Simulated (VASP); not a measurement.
# VGe (relaxed from the NiAs structure, space group P6_3/mmc): computed properties

Level of theory: PBEsol GGA, VASP's PBE PAW potentials (set 64) (plane waves; VASP).

```json
{
  "space_group": "P6_3/mmc (194)",
  "cell": "a = b = 2.876 Å, c = 7.791 Å, α = β = 90.00°, γ = 120.00°",
  "volume_per_atom": "13.95 Å³/atom",
  "band gap (over mesh and band path)": "none (metal, semimetal or under 0.01 eV)",
  "density": "7.35 g/cm³"
}
```

```
CELL_PARAMETERS angstrom
      2.87569     0.00000     0.00000
     -1.43784     2.49042     0.00000
      0.00000     0.00000     7.79148
ATOMIC_POSITIONS crystal
  V  0.00000 0.00000 0.00000
  V  0.00000 0.00000 0.50000
  Ge 0.33333 0.66667 0.25000
  Ge 0.66667 0.33333 0.75000
```

The structure was generated: VGe was put into the NiAs type (P6_3/mmc), which need not be its known phase. It was relaxed first, which changed the volume by -17 % and the shape far more: a fell from 3.82 to 2.88 Å and c grew from 5.33 to 7.79 Å. The result keeps the space group and sites of NiAs, but is no longer a typical NiAs structure. Symmetry was kept, so distortions that lower it aren't found.
